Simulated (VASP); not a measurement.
Level of theory: PBE GGA, VASP's PBE PAW potentials (set 64) (plane waves; VASP).

VASP input:

### POSCAR
```
CuI
1.0
  0.0000000000   3.0250000000   3.0250000000
  3.0250000000   0.0000000000   3.0250000000
  3.0250000000   3.0250000000   0.0000000000
Cu I
1 1
Direct
 -0.0115702479   0.0115702479   0.0280991736
  0.2500000000   0.2500000000   0.2500000000
```

KPOINTS:
```
K-points
0
G
 6 6 6
```

### INCAR
```
SYSTEM=CuI
ALGO=Normal   ! blocked Davidson
IBRION=2
LASPH=T
EDIFFG=-0.01   ! ionic stop
LWAVE=F
LCHARG=F
GGA=PE
ISIF=2   ! forces and stress, cell fixed
NELM=100
NSW=40
PREC=Accurate
ISMEAR=0   ! Gaussian
LREAL=F   ! projection in real space or not
EDIFF=1E-6   ! SCF stop (eV)
LMAXMIX=4
ENCUT=400   ! plane-wave cut-off (eV)
SIGMA=0.05   ! width (eV)
```

POTCAR, in this order: Cu I (PBE.64 set). Program: vasp_std.

The run wrote:

OSZICAR:
```
       N       E                     dE             d eps       ncg     rms          rms(c)
DAV:   1     0.970858611533E+02    0.97086E+02   -0.66750E+03  2912   0.123E+03
DAV:   2     0.101700021050E+01   -0.96069E+02   -0.90074E+02  2957   0.246E+02
DAV:   3    -0.552993625209E+01   -0.65469E+01   -0.64541E+01  3885   0.752E+01
DAV:   4    -0.575694223123E+01   -0.22701E+00   -0.22684E+00  3715   0.128E+01
DAV:   5    -0.576302495240E+01   -0.60827E-02   -0.60825E-02  4103   0.208E+00    0.534E+00
DAV:   6    -0.568412907278E+01    0.78896E-01   -0.36182E+00  3050   0.545E+01    0.348E+00
DAV:   7    -0.553700419873E+01    0.14712E+00   -0.81818E-01  3047   0.325E+01    0.173E+00
DAV:   8    -0.553988549575E+01   -0.28813E-02   -0.51393E-02  4306   0.390E+00    0.488E-01
DAV:   9    -0.553671406673E+01    0.31714E-02   -0.16216E-02  3594   0.401E+00    0.138E-01
DAV:  10    -0.553689370569E+01   -0.17964E-03   -0.79175E-04  3589   0.295E-01    0.634E-02
DAV:  11    -0.553693303253E+01   -0.39327E-04   -0.37366E-04  3682   0.583E-01    0.265E-02
DAV:  12    -0.553693088962E+01    0.21429E-05   -0.33671E-05  4595   0.126E-01    0.225E-02
DAV:  13    -0.553692953341E+01    0.13562E-05   -0.55288E-06  3858   0.650E-02    0.570E-03
DAV:  14    -0.553692998803E+01   -0.45462E-06   -0.34133E-06  3345   0.436E-02
   1 F= -.55369300E+01 E0= -.55369300E+01  d E =-.553693E+01
       N       E                     dE             d eps       ncg     rms          rms(c)
DAV:   1    -0.554406150906E+01   -0.71320E-02   -0.18612E+00  2912   0.108E+01    0.198E-01
DAV:   2    -0.554702974973E+01   -0.29682E-02   -0.30844E-02  4602   0.207E+00    0.912E-02
DAV:   3    -0.554693098069E+01    0.98769E-04   -0.63709E-04  3752   0.746E-01    0.472E-02
DAV:   4    -0.554692114727E+01    0.98334E-05   -0.51364E-05  4602   0.144E-01    0.313E-02
DAV:   5    -0.554691353599E+01    0.76113E-05   -0.24898E-05  4418   0.675E-02    0.370E-03
DAV:   6    -0.554691351915E+01    0.16835E-07   -0.19184E-06  2787   0.137E-02
   2 F= -.55469135E+01 E0= -.55469135E+01  d E =-.998353E-02
       N       E                     dE             d eps       ncg     rms          rms(c)
DAV:   1    -0.552634232013E+01    0.20571E-01   -0.16334E+01  2912   0.341E+01    0.606E-01
DAV:   2    -0.555806568650E+01   -0.31723E-01   -0.32965E-01  3849   0.627E+00    0.262E-01
DAV:   3    -0.555798998623E+01    0.75700E-04   -0.12040E-02  4426   0.208E+00    0.161E-01
DAV:   4    -0.555789103112E+01    0.98955E-04   -0.44930E-04  4595   0.373E-01    0.116E-01
DAV:   5    -0.555778703801E+01    0.10399E-03   -0.35918E-04  4360   0.228E-01    0.162E-02
DAV:   6    -0.555778677419E+01    0.26382E-06   -0.17453E-05  3305   0.363E-02    0.110E-02
DAV:   7    -0.555778573193E+01    0.10423E-05   -0.17062E-06  2334   0.128E-02    0.621E-03
DAV:   8    -0.555778536870E+01    0.36323E-06   -0.19701E-06  1709   0.303E-02
   3 F= -.55577854E+01 E0= -.55577854E+01  d E =-.208554E-01
       N       E                     dE             d eps       ncg     rms          rms(c)
DAV:   1    -0.555777377557E+01    0.11956E-04   -0.51460E-02  2912   0.177E+00    0.266E-02
DAV:   2    -0.555782927517E+01   -0.55500E-04   -0.57379E-04  3852   0.278E-01    0.982E-03
DAV:   3    -0.555782989195E+01   -0.61678E-06   -0.16211E-05  4268   0.664E-02    0.611E-03
DAV:   4    -0.555782965226E+01    0.23969E-06   -0.74040E-07  1951   0.255E-02
   4 F= -.55578297E+01 E0= -.55578297E+01  d E =-.208997E-01
       N       E                     dE             d eps       ncg     rms          rms(c)
DAV:   1    -0.555820937469E+01   -0.37948E-03   -0.19691E-01  2912   0.348E+00    0.559E-02
DAV:   2    -0.555844410624E+01   -0.23473E-03   -0.24427E-03  3958   0.612E-01    0.231E-02
DAV:   3    -0.555844264223E+01    0.14640E-05   -0.78515E-05  4274   0.194E-01    0.138E-02
DAV:   4    -0.555844168741E+01    0.95482E-06   -0.45194E-06  3752   0.473E-02
   5 F= -.55584417E+01 E0= -.55584417E+01  d E =-.612035E-03
       N       E                     dE             d eps       ncg     rms          rms(c)
DAV:   1    -0.555820139985E+01    0.24124E-03   -0.45577E-01  2912   0.530E+00    0.901E-02
DAV:   2    -0.555880081460E+01   -0.59941E-03   -0.62977E-03  4361   0.103E+00    0.415E-02
DAV:   3    -0.555878348825E+01    0.17326E-04   -0.18415E-04  3978   0.359E-01    0.223E-02
DAV:   4    -0.555878168362E+01    0.18046E-05   -0.10127E-05  4595   0.561E-02    0.141E-02
DAV:   5    -0.555878065647E+01    0.10272E-05   -0.46017E-06  3072   0.217E-02    0.168E-03
DAV:   6    -0.555878064593E+01    0.10542E-07   -0.43334E-07  1651   0.701E-03
   6 F= -.55587806E+01 E0= -.55587806E+01  d E =-.950994E-03
       N       E                     dE             d eps       ncg     rms          rms(c)
DAV:   1    -0.555878033173E+01    0.32474E-06   -0.50242E-04  2917   0.175E-01    0.215E-03
DAV:   2    -0.555878085894E+01   -0.52721E-06   -0.53692E-06  3757   0.275E-02
   7 F= -.55587809E+01 E0= -.55587809E+01  d E =-.951207E-03
       N       E                     dE             d eps       ncg     rms          rms(c)
DAV:   1    -0.555879948712E+01   -0.19155E-04   -0.14334E-02  2912   0.936E-01    0.142E-02
DAV:   2    -0.555881466722E+01   -0.15180E-04   -0.15616E-04  3901   0.140E-01    0.483E-03
DAV:   3    -0.555881487779E+01   -0.21057E-06   -0.37279E-06  3204   0.235E-02
   8 F= -.55588149E+01 E0= -.55588149E+01  d E =-.340189E-04
```

OUTCAR:
```
------------------------ aborting loop because EDIFF is reached ----------------------------------------
  FORCE on cell =-STRESS in cart. coord.  units (eV):
  Direction    XX          YY          ZZ          XY          YZ          ZX
  --------------------------------------------------------------------------------------
  Total        0.1498389      0.1485673      0.1499421     -0.0047980     -0.0078769     -0.0018162
  in kB        4.3363976      4.2995975      4.3393850     -0.1388547     -0.2279607     -0.0525619
  external PRESSURE =       4.3251267 kB  Pullay stress =       0.0000000 kB
  volume of cell :       55.36
      direct lattice vectors                 reciprocal lattice vectors
     0.000000000  3.025000000  3.025000000    -0.165289256  0.165289256  0.165289256
     3.025000000  0.000000000  3.025000000     0.165289256 -0.165289256  0.165289256
     3.025000000  3.025000000  0.000000000     0.165289256  0.165289256 -0.165289256
  FREE ENERGIE OF THE ION-ELECTRON SYSTEM (eV)
  ---------------------------------------------------
  free  energy   TOTEN  =        -5.5588148778 eV

  energy  without entropy=       -5.5588148778  energy(sigma->0) =       -5.55881488

 reached required accuracy - stopping structural energy minimisation
```
(Selected blocks of OUTCAR.)

File CONTCAR:
```
CuI
   1.00000000000000
     0.0000000000000000    3.0249999999999999    3.0249999999999999
     3.0249999999999999    0.0000000000000000    3.0249999999999999
     3.0249999999999999    3.0249999999999999    0.0000000000000000
  Cu              I
     1     1
Direct
     0.9942542823247380    0.0055078844572202    0.0139033264847977
     0.2441754697752585    0.2560623634427833    0.2641958471151999
```

The compound is CuI in the zinc blende structure. In the starting cell atoms are displaced from their ideal sites. This run relaxes the ions in a fixed cell.
